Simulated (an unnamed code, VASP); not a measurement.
# Si7C: VASP beside the unnamed code

Aim: how closely do two programs agree when they are given the same cell, functional and k mesh? The cell is generated by rule, not measured, and may not be a known phase. The cell is taken from a series of runs on this material, whose earlier steps may have relaxed, scaled, displaced or heated it; both programs get it as it stands.

Program: the unnamed code. Level of theory: plane waves, with VASP 6.6.1 beside it; PBEsol. Results are calculated unless marked as measured.

The structure was built from a prototype and need not be the compound's stable phase.

### 1. The structure

It takes space group P-43m (No. 215, cubic). Conventional cell: a = 5.159 Å, b = 5.159 Å, c = 5.159 Å, α = 90.00°, β = 90.00°, γ = 90.00°. C has 4 Si at 2.00 Å nearest. Si has 4 Si at 2.32 Å nearest. Nearest to Si lie 1 C at 2.00 Å and 3 Si at 2.32 Å. Farther neighbours are not listed.

Coordinates:

```cif
data_structure
_symmetry_space_group_name_H-M 'P-43m'
_symmetry_Int_Tables_number 215
_cell_length_a 5.1591
_cell_length_b 5.1591
_cell_length_c 5.1591
_cell_angle_alpha 90.000
_cell_angle_beta 90.000
_cell_angle_gamma 90.000
_cell_volume 137.32
loop_
_atom_site_label
_atom_site_type_symbol
_atom_site_symmetry_multiplicity
_atom_site_Wyckoff_symbol
_atom_site_fract_x
_atom_site_fract_y
_atom_site_fract_z
_atom_site_occupancy
C1 C 1 a 0.00000 0.00000 0.00000 1
Si1 Si 3 c 0.50000 0.50000 0.00000 1
Si2 Si 4 e 0.22387 0.22387 0.22387 1
```

### 2. The unnamed code: relaxation of cell and atoms, PBEsol

The unnamed code runs on its PAW soft_1 files.

The relaxed volume is the usual yardstick between codes: in a stiff, nearly cubic crystal its relative difference is about their pressure difference at one cell divided by the bulk modulus.

The input, input.yaml:

```yaml
crystal:
  lattice:
    - [5.1591347225, 0.0, 0.0]
    - [0.0, 5.1591347225, 0.0]
    - [0.0, 0.0, 5.1591347225]
  atoms:
    - { symbol: C, position: [0.0, 0.0, 0.0] }
    - { symbol: Si, position: [0.5, 0.5, 0.0] }
    - { symbol: Si, position: [0.5, 0.0, 0.5] }
    - { symbol: Si, position: [0.0, 0.5, 0.5] }
    - { symbol: Si, position: [0.2238696363, 0.2238696363, 0.2238696363] }
    - { symbol: Si, position: [0.7761303637, 0.7761303637, 0.2238696363] }
    - { symbol: Si, position: [0.7761303637, 0.2238696363, 0.7761303637] }
    - { symbol: Si, position: [0.2238696363, 0.7761303637, 0.7761303637] }
kpoints:
  mp_grid: { grid: [6, 6, 6] }
hamiltonian:
  xc: pbesol
  pseudopotentials: { kind: paw, paw: { folder: soft_1 }, xc_functional: pbe }
scf:
  occupations: { method: gaussian, width: 0.02 }
output:
  forces: true
  stress: true
  eigenvalues: true
relax:
  adjacent_minimum: "off"
  f_tol: 0.001
  max_steps: 60
  cell: { stress_tol: 0.01 }
```

Launch:

```
> dft run input.yaml --threads 4 --pin off --max-ram 16384MiB --backend cpu --events-out ev --progress --plain --runs-dir out
```

Numbers of over 12 decimals in the logs are rounded to 6 here.

Log:

```text
Engine: dft, aarch64-unknown-linux-gnu
Pseudopotentials: kind: paw
Pseudopotential: C, paw, valence charge 4, recommended cutoff 420 eV (normal), soft_1/C.paw
Pseudopotential: Si, paw, valence charge 4, recommended cutoff 420 eV (normal), soft_1/Si.paw
Functional definition: PBEsol
  exchange = pbesol_x
  correlation = pbesol_c
Crystal: 8 atoms, lattice volume = 137.319 Å³
Basis set: ecut = 420 eV, 2721 PW (Γ), exchange–correlation on 72×72×72 points (8 copies of the dense FFT grid, shifted against one another)
Bands: 24, of which v1, the nominal top of the filled ones, is band 16 counted from 1 (15 counted from 0)
Symmetry: 24 space group operations
Space group: P-43m (ITA 215), of the structure as read, at distance tolerance 5.2e-5 Å
k-points: 20 of 216 (time reversal used)
Non-local potential: C, projectors of the file, l = 0: 2, l = 1: 2, l = 2: 1
Non-local potential: Si, projectors of the file, l = 0: 2, l = 1: 2, l = 2: 1
PAW form: soft (Blöchl's): semilocal exchange-correlation on the pseudo side does not see the compensation charge
PAW frozen core: C, regenerated for the run's functional, and the local potential with it (the file was generated under x = pbe(κ = 0.804, μ = 0.219515), c = pbe(β = 0.066725))
PAW frozen core: Si, regenerated for the run's functional, and the local potential with it (the file was generated under x = pbe(κ = 0.804, μ = 0.219515), c = pbe(β = 0.066725))
PAW one-centre angular grid: C, 110 points (default); XC on 64 Gauss nodes
PAW one-centre angular grid: Si, 110 points (default); XC on 64 Gauss nodes
Initial density: superposition of atomic densities (chi_scale 0.1, normalization cell, long waves kept (reshape's long-wave potential 0.08 eV rms))
Initial wavefunctions: pseudopotential atomic-orbital guess
Functional: x = pbesol(κ = 0.804, μ = 0.123457), c = pbesol(β = 0.046)
SCF iter   1: F=—  HF=-4597.229332 eV  |F-HF|=—  |Δ(HF+E_count)|=         —  Δρ=5.61e-2  dr2=4.57e0  ethr=3.10e-3  ⟨swp⟩=7.5  Hψ=2964  notcnv=0
preconditioner: auto → Resta (q_TF=auto, 2.140 Å⁻¹)  ε∞=5.3  [insulator: Δε(μ)=0.313 eV  Ē_g=8.606 eV  σ=0.020 eV  W_gap=0.67  n_scr=26 (ndim 8)  ℏωp=17.9 eV  f_vac=0.000  D(μ)=0.71/eV (n_scr^D=0)  ε∞_Penn≈5.3]
SCF iter   2: F=—  HF=-4596.168191 eV  |F-HF|=—  |Δ(HF+E_count)|=    1.06e0  Δρ=2.98e-2  dr2=1.28e0  ethr=3.10e-3  ⟨swp⟩=2.4  Hψ=1060  notcnv=0  defer=53
SCF iter   3: F=—  HF=-4595.819350 eV  |F-HF|=—  |Δ(HF+E_count)|=   3.49e-1  Δρ=8.65e-3  dr2=1.54e-1  ethr=3.10e-3  ⟨swp⟩=3.0  Hψ=794  notcnv=0  defer=53
SCF iter   4: F=—  HF=-4595.787355 eV  |F-HF|=—  |Δ(HF+E_count)|=   3.20e-2  Δρ=1.78e-3  dr2=4.40e-3  ethr=4.81e-4  ⟨swp⟩=3.0  Hψ=1092  notcnv=0  defer=50
SCF iter   5: F=—  HF=-4595.789203 eV  |F-HF|=—  |Δ(HF+E_count)|=   1.85e-3  Δρ=4.19e-4  dr2=2.70e-4  ethr=1.38e-5  ⟨swp⟩=2.9  Hψ=830  notcnv=0  defer=50
SCF iter   6: F=—  HF=-4595.789420 eV  |F-HF|=—  |Δ(HF+E_count)|=   2.17e-4  Δρ=5.94e-5  dr2=4.21e-6  ethr=8.45e-7  ⟨swp⟩=2.9  Hψ=809  notcnv=0  defer=50
SCF iter   7: F=—  HF=-4595.789274 eV  |F-HF|=—  |Δ(HF+E_count)|=   1.46e-4  Δρ=7.59e-6  dr2=1.28e-7  ethr=1.31e-8  ⟨swp⟩=2.2  Hψ=757  notcnv=0  defer=50
SCF iter   8: F=-4595.789274 eV  HF=-4595.789274 eV  |F-HF|=1.62e-9  |Δ(HF+E_count)|=   9.14e-8  Δρ=1.27e-6  dr2=2.91e-9  ethr=3.13e-10  ⟨swp⟩=12.4  Hψ=2627  notcnv=0
SCF 1 converged in 8 iterations: F = -4595.789274 eV  dr2 = 2.91e-9
  greatest PAW one-centre occupation: 0.637 electrons in one spin orbital (limit 2), on the C atom at site 0 (counted from 0), in its partial waves of l = 0
relax step   1: F+E_penalty+E_count = -4595.78927379 eV  Δ(F+E_penalty+E_count) = +0.000e0 eV  max|allowed force component| = 5.070e-4 eV/Å  Δτ_max = 0.0000 Å  P = -0.004 GPa  Ω = 137.319 Å³  (8 SCF iters, dr2 threshold 1.00e-7 eV, accepted)
Initial density: handed on by an earlier stage of this run
Initial wavefunctions: pseudopotential atomic-orbital guess (no wavefunctions were taken with the density)
iter 1 solved again at ethr=1.97e-7 eV; its pass at ethr=3.10e-3 eV (dr2=6.31e-5 eV) is discarded
SCF iter   1: F=—  HF=-4595.789420 eV  |F-HF|=—  |Δ(HF+E_count)|=         —  Δρ=1.78e-6  dr2=4.34e-9  ethr=1.97e-7  ⟨swp⟩=3.5  Hψ=4525  notcnv=0
eigensolver tolerance schedule: the retry pair's looser diagonalisation over-reported the residual by 14515.55 of it (diagonalisation noise at 11.94 of the residual, at the tolerance the schedule requests for it); recorded, not acted on — ethr = c·dr2/N_el stays at c = 1.0e-1
preconditioner: auto → Resta (q_TF=auto, 2.140 Å⁻¹)  ε∞=5.6  [insulator: Δε(μ)=0.122 eV  Ē_g=8.402 eV  σ=0.020 eV  W_gap=0.67  n_scr=26 (ndim 8)  ℏωp=17.9 eV  f_vac=0.000  D(μ)=0.71/eV (n_scr^D=0)  ε∞_Penn≈5.6]
SCF iter   2: F=—  HF=-4595.789274 eV  |F-HF|=—  |Δ(HF+E_count)|=   1.46e-4  Δρ=9.60e-7  dr2=1.65e-9  ethr=1.36e-11  ⟨swp⟩=3.9  Hψ=1168  notcnv=0
SCF iter   3: F=—  HF=-4595.789274 eV  |F-HF|=—  |Δ(HF+E_count)|=  4.98e-10  Δρ=5.40e-7  dr2=5.93e-10  ethr=5.17e-12  ⟨swp⟩=1.9  Hψ=685  notcnv=0
SCF iter   4: F=—  HF=-4595.789274 eV  |F-HF|=—  |Δ(HF+E_count)|=  3.58e-10  Δρ=1.82e-7  dr2=6.28e-11  ethr=1.85e-12  ⟨swp⟩=2.8  Hψ=867  notcnv=0
SCF iter   5: F=—  HF=-4595.789274 eV  |F-HF|=—  |Δ(HF+E_count)|=  3.64e-12  Δρ=1.05e-7  dr2=9.57e-12  ethr=1.00e-12  ⟨swp⟩=1.0  Hψ=480  notcnv=0
SCF iter   6: F=-4595.789274 eV  HF=-4595.789274 eV  |F-HF|=0.00e0  |Δ(HF+E_count)|=  1.82e-12  Δρ=2.90e-8  dr2=6.57e-13  ethr=1.00e-12  ⟨swp⟩=5.5  Hψ=1879  notcnv=0
SCF 2 converged in 6 iterations: F = -4595.789274 eV  dr2 = 6.57e-13
relax step   2: F+E_penalty+E_count = -4595.78927379 eV  Δ(F+E_penalty+E_count) = -2.710e-10 eV  max|allowed force component| = 5.085e-4 eV/Å  Δτ_max = 0.0000 Å  P = -0.004 GPa  Ω = 137.319 Å³  stress off target by 3.94e-3 GPa  SCF on the basis re-selected at this cell (its energy is not comparable with the rows above)  (6 SCF iters)
basis re-selected at this cell: Δ(F+E_penalty+E_count) = -2.710e-10 eV, ΔP = -0.000 GPa vs the last step (what re-selecting the basis moved, of the pressure what is left beyond the Pulay correction that the steps carried, after the strain that the cell walked since its last selection, with what the two solves' SCF thresholds leave and, on support functions, any second-order correction that the steps lacked; it is no  [...]
SCF converged after 6 iterations
Free energy (F): -4595.789274 eV
Harris-Foulkes:  -4595.789274 eV  (|F-HF|=0.00e0)
Internal energy: -4595.789131 eV  (E = F + TS)
E sigma→0 (E₀):  -4595.789202 eV
Entropy (-TS):   -0.000143 eV (-0.018 meV/atom)
Fermi energy:    7.348275 eV
--- Per-component energies (eV) ---
  E_band       = 51.416538
  E_kinetic    = 372.254858
  E_local      = -269.673214  (includes V_loc(G=0)·N_el)
  E_nonlocal   = 183.580933
  E_hartree    = 88.828287
  E_xc         = -439.050419
  E_vxc        = -393.704331  (∫ρ·V_xc dr)
  E_paw        = -3580.183595  (= ΣΔE_a)
  E_vpaw       = -18.698562  (= ΣTr[D̂ρ^β])
  E_aug_tail   = 0.000272  (compensation charges beyond the density's cutoff)
  E_ewald      = -951.788278
  E_core_change = 0.242025  (= ΣΔE_core)
  E_smearing   = -0.000143  (= −TS)
  E_closure    = 0.000000  (closes the sum)
  Σ components = -4595.789274   (vs F -4595.789274, Δ=0.00e0)
--- Forces (eV/Å), atoms counted from 1 ---
  atom   1  C     -0.00000000     0.00000000    -0.00000000
  atom   2  Si    -0.00000000    -0.00000000     0.00000000
  atom   3  Si    -0.00000000    -0.00000000     0.00000000
  atom   4  Si     0.00000000     0.00000000    -0.00000000
  atom   5  Si     0.00050846     0.00050846     0.00050846
  atom   6  Si    -0.00050846    -0.00050846     0.00050846
  atom   7  Si    -0.00050846     0.00050846    -0.00050846
  atom   8  Si     0.00050846    -0.00050846    -0.00050846
  max |Σ_I F_I| component: 1.53e-16 eV/Å
--- Stress (GPa, compression-positive) ---
       -0.003942      -0.000000       0.000000
        0.000000      -0.003942      -0.000000
        0.000000      -0.000000      -0.003942
  P = ⅓ Tr σ = -0.0039 GPa (-0.039 kbar)
--- Band table (eV; the first three rows and the last of 20) ---
  k-point 0: bands = [... 12 lower, 4.2971, 7.2321, 7.3544, 7.3544, 7.3544, 7.4449, 7.4449, 7.9341, ... 4 higher]
  k-point 1: bands = [... 12 lower, 4.2408, 6.6130, 6.9163, 6.9163, 7.4383, 7.8531, 8.2512, 8.3307, ... 4 higher]
  k-point 2: bands = [... 12 lower, 4.3638, 5.3215, 6.2097, 6.2097, 7.7067, 8.5066, 9.2494, 9.5953, ... 4 higher]
  k-point 19: bands = [... 12 lower, 6.2557, 6.2557, 6.8799, 6.8799, 6.8850, 9.6584, 9.6584, 9.6584, ... 4 higher]
--- Relaxed structure (1 steps of the walk, 1 accepted, 1 SCFs on fresh bases) ---
  F+E_penalty+E_count = -4595.78927379 eV   max|allowed force component| = 5.085e-4 eV/Å   (the final SCF, on the basis selected at the relaxed cell)
  cell:  # Å, volume = 137.3190 Å³
    - [5.1591347225, 0.0, 0.0]
    - [0.0, 5.1591347225, 0.0]
    - [0.0, 0.0, 5.1591347225]
  atoms:
    - { symbol: C, position: [0.0, 0.0, 0.0] }
    - { symbol: Si, position: [0.5, 0.5, 0.0] }
    - { symbol: Si, position: [0.5, 0.0, 0.5] }
    - { symbol: Si, position: [0.0, 0.5, 0.5] }
    - { symbol: Si, position: [0.223870, 0.223870, 0.223870] }
    - { symbol: Si, position: [0.776130, 0.776130, 0.223870] }
    - { symbol: Si, position: [0.776130, 0.223870, 0.776130] }
    - { symbol: Si, position: [0.223870, 0.776130, 0.776130] }
```

Run time: 4.2 s. Hardware: 4 threads of Arm Neoverse V2, shared host; peak memory 0.39 GiB.

In the SCF lines HF is the Harris–Foulkes energy and dr2 the Hartree energy of the density residual, in eV; the loop may stop once dr2 is under the threshold and the program's other checks hold. Hψ counts applications of the Hamiltonian.

(Continued in part 2 of 2.)

[Lines on the potential files, build, host, timing and source positions are cut from VASP's logs without a mark.]

[Logs are printed without paths, hosts, clocks, repeated set-up lines and the standing remarks that a program may print on its own settings, such as how far it seeks lower states.]

[Hosts, paths, dates, database ids (printed as entryN), source tags and the programs' standing remarks are cut or masked in the printed files.]

[VASP runs that did not converge can be left out without a line of their own.]
